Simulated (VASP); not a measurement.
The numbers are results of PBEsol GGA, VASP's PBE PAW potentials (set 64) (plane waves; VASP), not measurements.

Gaps are without spin-orbit coupling.

| Property | Value |
|---|---|
| volume per atom | 26.74 Å³/atom |
| band gap (over mesh and band path) | 1.80 eV |
| smallest direct gap (over mesh and band path) | 1.80 eV |
| Hill bulk modulus | 30.5 GPa |
| Hill shear modulus | 11.9 GPa |

Question: Which relaxed crystal gives these values?
(A) HgO, P3_121 (152)
(B) TlI, Pm-3m (221)
(C) PbI2, P-3m1 (164)
(D) TlCl, Pm-3m (221)

Answer: D, TlCl, Pm-3m (221)
